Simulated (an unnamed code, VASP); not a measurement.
# SnGe7: VASP beside the unnamed code

One calculation is typed for both programs; each brings its own data sets. How far apart do they land? The cell is generated by rule, not measured, and may not be a known phase. The cell is taken from a series of runs on this material, whose earlier steps may have relaxed, scaled, displaced or heated it; both programs get it as it stands.

Method: plane waves, with VASP 6.6.1 beside it; PBEsol, in the unnamed code.

The structure was built from a prototype and need not be the compound's stable phase.

### Step 1. The starting structure

It takes space group P-43m (No. 215, cubic). The conventional cell has a = 5.791 Å, b = 5.791 Å, c = 5.791 Å, α = 90.00°, β = 90.00°, γ = 90.00°. Ge has 4 Ge at 2.48 Å nearest. Nearest to Ge lie 3 Ge at 2.48 Å and 1 Sn at 2.59 Å. Nearest to Sn lie 4 Ge at 2.59 Å. Farther neighbours are not listed.

### Step 2. VASP: relaxation of cell and atoms, PBEsol

The relaxed volume is the usual yardstick between codes: in a stiff, nearly cubic crystal its relative difference is about their pressure difference at one cell divided by the bulk modulus.

Lines of VASP's logs that name or quote its potential files are left out.

INCAR

```
SYSTEM = SnGe7
PREC = Accurate
ENCUT = 500
EDIFF = 1E-07
NELM = 120
ISMEAR = 0
SIGMA = 0.02
LREAL = .FALSE.
ALGO = Normal
GGA = PS
NBANDS = 69
LORBIT = 11
LWAVE = .FALSE.
LCHARG = .FALSE.
ISIF = 3
IBRION = 2
NSW = 80
EDIFFG = -0.005
LASPH = .TRUE.
GGA_COMPAT = .FALSE.
NELMIN = 4
KPAR = 2
```

POSCAR

```
SnGe7
1.0
    5.7912280000      0.0000000000      0.0000000000
    0.0000000000      5.7912280000      0.0000000000
    0.0000000000      0.0000000000      5.7912280000
Ge Sn
7 1
Direct
    0.5000000000      0.5000000000      0.0000000000
    0.5000000000      0.0000000000      0.5000000000
    0.0000000000      0.5000000000      0.5000000000
    0.2584671161      0.2584671161      0.2584671161
    0.7415327112      0.7415327112      0.2584671161
    0.7415327112      0.2584671161      0.7415327112
    0.2584671161      0.7415327112      0.7415327112
    0.0000000000      0.0000000000      0.0000000000
```

KPOINTS

```
Automatic mesh
0
Gamma
6 6 6
0 0 0
```

The projector-augmented-wave data sets are Ge_d and Sn_d (PBE family, release 64).

Command:

```console
$ mpirun -np 2 vasp_std
```

Numbers of over 12 decimals in the logs are rounded to 6 here.

Log:

```text
[banner, memory and clock lines left out]
running    2 mpi-ranks, on    1 nodes
 distrk:  each k-point on    1 cores,    2 groups
 distr:  one band on    1 cores,    1 groups

 POSCAR found type information on POSCAR GeSn
 POSCAR found :  2 types and       8 ions
|                                                                             |
|               ----> ADVICE to this user running VASP <----                  |
|                                                                             |
|     You enforced a specific xc type in the INCAR file but a different       |
|     [... a line on the potential file left out ...]
|     I HOPE YOU KNOW WHAT YOU ARE DOING!                                     |
|                                                                             |

 LDA part: xc-table for (Slater+PW92), standard interpolation
 POSCAR, INCAR and KPOINTS ok, starting setup
 FFT: planning ... GRIDC
 FFT: planning ... GRID_SOFT
 FFT: planning ... GRID
 WAVECAR not read
 entering main loop
       N       E                     dE             d eps       ncg     rms          rms(c)
DAV:   1     0.137400510991E+04    0.13740E+04   -0.49630E+04  3241   0.413E+03
DAV:   2     0.261749053621E+03   -0.11123E+04   -0.10711E+04  2760   0.107E+03
DAV:   3    -0.117764164976E+02   -0.27353E+03   -0.26197E+03  2903   0.270E+02
DAV:   4    -0.381646807365E+02   -0.26388E+02   -0.25886E+02  3164   0.930E+01
DAV:   5    -0.390874222453E+02   -0.92274E+00   -0.91821E+00  3070   0.195E+01    0.656E+00
DAV:   6    -0.387140578888E+02    0.37336E+00   -0.43079E-01  4544   0.700E+00    0.366E+00
DAV:   7    -0.385404941147E+02    0.17356E+00   -0.37380E-01  2990   0.456E+00    0.380E-01
DAV:   8    -0.385420287724E+02   -0.15347E-02   -0.44091E-02  3272   0.291E+00    0.195E-01
DAV:   9    -0.385434034893E+02   -0.13747E-02   -0.74006E-03  3360   0.137E+00    0.871E-02
DAV:  10    -0.385435828864E+02   -0.17940E-03   -0.15431E-03  3368   0.893E-01    0.422E-02
DAV:  11    -0.385436572215E+02   -0.74335E-04   -0.33574E-04  4712   0.347E-01    0.159E-02
DAV:  12    -0.385436639326E+02   -0.67111E-05   -0.30134E-05  3960   0.135E-01    0.558E-03
DAV:  13    -0.385436668604E+02   -0.29278E-05   -0.24184E-05  3400   0.361E-02    0.200E-03
DAV:  14    -0.385436670468E+02   -0.18633E-06   -0.30404E-06  3088   0.258E-02    0.109E-03
DAV:  15    -0.385436670175E+02    0.29264E-07   -0.16112E-07  1776   0.233E-02
   1 F= -.38543667E+02 E0= -.38543547E+02  d E =-.385437E+02
 curvature:   0.00 expect dE= 0.000E+00 dE for cont linesearch  0.000E+00
 trial: gam= 0.00000 g(F)=  0.540E-06 g(S)=  0.409E-03 ort = 0.000E+00 (trialstep = 0.100E+01)
 search vector abs. value=  0.410E-03
 bond charge predicted
       N       E                     dE             d eps       ncg     rms          rms(c)
DAV:   1    -0.385527836857E+02   -0.91166E-02   -0.13559E-01  3587   0.393E+00    0.553E-01
DAV:   2    -0.385460184452E+02    0.67652E-02   -0.10453E-02  3475   0.107E+00    0.277E-01
DAV:   3    -0.385439111581E+02    0.21073E-02   -0.42508E-03  3488   0.617E-01    0.648E-02
DAV:   4    -0.385437833251E+02    0.12783E-03   -0.38917E-04  3390   0.232E-01    0.257E-02
DAV:   5    -0.385437805736E+02    0.27516E-05   -0.44032E-05  3240   0.187E-01    0.114E-02
DAV:   6    -0.385437814588E+02   -0.88520E-06   -0.62083E-06  4051   0.523E-02    0.578E-03
DAV:   7    -0.385437818996E+02   -0.44088E-06   -0.76265E-07  3200   0.274E-02    0.138E-03
DAV:   8    -0.385437822153E+02   -0.31569E-06   -0.16912E-06  2971   0.111E-02    0.598E-04
DAV:   9    -0.385437822391E+02   -0.23792E-07   -0.44889E-07  2449   0.739E-03
   2 F= -.38543782E+02 E0= -.38543662E+02  d E =-.115222E-03
 trial-energy change:   -0.000115  1 .order   -0.000179   -0.000410    0.000053
 step:   0.7210(harm=  0.8863)  dis= 0.00003  next Energy=   -38.543791 (dE=-0.124E-03)
 reached required accuracy - stopping structural energy minimisation
```

From OUTCAR (step 2):

```text
ion  position               nearest neighbor table
   1  0.500  0.500  0.000-   5 2.48   4 2.48   6 2.48   7 2.48
   2  0.500  0.000  0.500-   6 2.48   4 2.48   5 2.48   7 2.48
   3  0.000  0.500  0.500-   7 2.48   4 2.48   6 2.48   5 2.48
   4  0.258  0.258  0.258-   1 2.48   2 2.48   3 2.48   8 2.59
   5  0.742  0.742  0.258-   1 2.48   2 2.48   3 2.48   8 2.59
   6  0.742  0.258  0.742-   2 2.48   1 2.48   3 2.48   8 2.59
   7  0.258  0.742  0.742-   3 2.48   2 2.48   1 2.48   8 2.59
   8  0.000  0.000  0.000-   4 2.59   6 2.59   7 2.59   5 2.59

  LATTYP: Found a simple cubic cell.
 ALAT       =     5.7912280000

 Subroutine GETGRP returns: Found 24 space group operations
 (whereof 24 operations were pure point group operations)

The static configuration has the point symmetry T_d .

 Found     20 irreducible k-points:

   k-points           NKPTS =     20   k-points in BZ     NKDIM =     20   number of bands    NBANDS=     69

   dimension x,y,z NGX =    42 NGY =   42 NGZ =   42
   dimension x,y,z NGXF=    84 NGYF=   84 NGZF=   84

   ENCUT  =  500.0 eV  36.75 Ry    6.06 a.u.  10.56 10.56 10.56*2*pi/ulx,y,z

   NELECT =     112.0000    total number of electrons

 k-points in reciprocal lattice and weights: Automatic mesh
   0.00000000  0.00000000  0.00000000       0.005
   0.16666667  0.00000000  0.00000000       0.028
   0.33333333  0.00000000  0.00000000       0.028
   0.50000000  0.00000000  0.00000000       0.014
   0.16666667  0.16666667  0.00000000       0.056
   0.33333333  0.16666667  0.00000000       0.111
   0.50000000  0.16666667  0.00000000       0.056
   0.33333333  0.33333333  0.00000000       0.056
   0.50000000  0.33333333  0.00000000       0.056
[...]
0.50000000  0.50000000  0.33333333       0.028
   0.50000000  0.50000000  0.50000000       0.005

 average (electrostatic) potential at core
       1 -74.1742       2 -74.1742       3 -74.1742       4 -74.0807       5 -74.0807
       6 -74.0807       7 -74.0807       8-101.7828

 E-fermi :   4.8143

 k-point     1 :       0.0000    0.0000    0.0000
  band No.  band energies     occupation
    ...
     50       1.8786      2.00000
     51       2.0106      2.00000
     52       2.0106      2.00000
     53       2.0106      2.00000
     54       4.4130      2.00000
     55       4.9542      0.00000
     56       4.9543      0.00000
     57       4.9543      0.00000
     58       5.5384      0.00000
     59       5.5384      0.00000
    ...

 k-point     2 :       0.1667    0.0000    0.0000
  band No.  band energies     occupation
    ...
     52       2.0742      2.00000
     53       2.0742      2.00000
     54       3.2594      2.00000
     55       4.5137      2.00000
     56       4.5137      2.00000
     57       5.4127      0.00000
     58       5.7379      0.00000
     59       6.0798      0.00000
     60       6.0798      0.00000
     61       6.1741      0.00000
    ...

 k-point     3 :       0.3333    0.0000    0.0000
  band No.  band energies     occupation
    ...
     52       1.8408      2.00000
     53       2.3951      2.00000
     54       2.3951      2.00000
     55       3.7349      2.00000
     56       3.7349      2.00000
     57       5.5074      0.00000
     58       6.3008      0.00000
     59       6.7563      0.00000
     60       7.2532      0.00000
     61       7.3980      0.00000
    ...

  Total        0.0196597      0.0196597      0.0196597     -0.0000000      0.0000000      0.0000000
  in kB        0.1626138      0.1626138      0.1626138     -0.0000000      0.0000000      0.0000000
  external PRESSURE =       0.1626138 kB  Pullay stress =       0.0000000 kB

  energy-cutoff  :      500.00
  volume of cell :      193.70
      direct lattice vectors                 reciprocal lattice vectors
     5.785976746 -0.000000000 -0.000000000     0.172831666 -0.000000000 -0.000000000
     0.000000000  5.785976746 -0.000000000     0.000000000  0.172831666 -0.000000000
     0.000000000  0.000000000  5.785976746     0.000000000  0.000000000  0.172831666

 POSITION                                       TOTAL-FORCE (eV/Angst)
 -----------------------------------------------------------------------------------
      2.89299      2.89299     -0.00000         0.000000     -0.000000      0.000000
      2.89299      5.78598      2.89299         0.000000     -0.000000      0.000000
      5.78598      2.89299      2.89299         0.000000     -0.000000      0.000000
      1.49553      1.49553      1.49553         0.001691      0.001691      0.001691
      4.29044      4.29044      1.49553        -0.001691     -0.001691      0.001691
      4.29044      1.49553      4.29044        -0.001691      0.001691     -0.001691
      1.49553      4.29044      4.29044         0.001691     -0.001691     -0.001691
      5.78598      5.78598     -0.00000         0.000000     -0.000000      0.000000
 -----------------------------------------------------------------------------------
    total drift:                                0.001067      0.001067      0.001067

  FREE ENERGIE OF THE ION-ELECTRON SYSTEM (eV)
  ---------------------------------------------------
  free  energy   TOTEN  =       -38.5437822391 eV

  energy  without entropy=      -38.5435413292  energy(sigma->0) =      -38.54366178

 reached required accuracy - stopping structural energy minimisation

 total charge
# of ion       s       p       d       tot
------------------------------------------
    1        1.135   1.211  10.021  12.367
    2        1.135   1.211  10.021  12.367
    3        1.135   1.211  10.021  12.367
    4        1.136   1.234  10.016  12.386
    5        1.136   1.234  10.016  12.386
    6        1.136   1.234  10.016  12.386
    7        1.136   1.234  10.016  12.386
    8        1.141   1.315   9.999  12.454
--------------------------------------------------
tot          9.093   9.882  80.123  99.098

[... 3 further parts left out ...]
```

CONTCAR:

```
SnGe7
   1.00000000000000
     5.7859767464793528   -0.0000000000000000   -0.0000000000000000
     0.0000000000000000    5.7859767464793528   -0.0000000000000000
     0.0000000000000000    0.0000000000000000    5.7859767464793528
  Ge              Sn
     7     1
Direct
     0.5000000000000000    0.5000000000000000    0.0000000000000000
     0.5000000000000000    1.0000000000000000    0.5000000000000000
     1.0000000000000000    0.5000000000000000    0.5000000000000000
     0.2584751605681967    0.2584751605681967    0.2584751605681967
     0.7415246667318049    0.7415246667318049    0.2584751605681967
     0.7415246667318049    0.2584751605681967    0.7415246667318049
     0.2584751605681967    0.7415246667318049    0.7415246667318049
     1.0000000000000000    1.0000000000000000    0.0000000000000000
```

(Continued in part 2 of 2.)

[Lines on the potential files, build, host, timing and source positions are cut from VASP's logs without a mark.]

[Logs are printed without paths, hosts, clocks, repeated set-up lines and the standing remarks that a program may print on its own settings, such as how far it seeks lower states.]

[Hosts, paths, dates, database ids (printed as entryN), source tags and the programs' standing remarks are cut or masked in the printed files.]

[VASP runs that did not converge can be left out without a line of their own.]
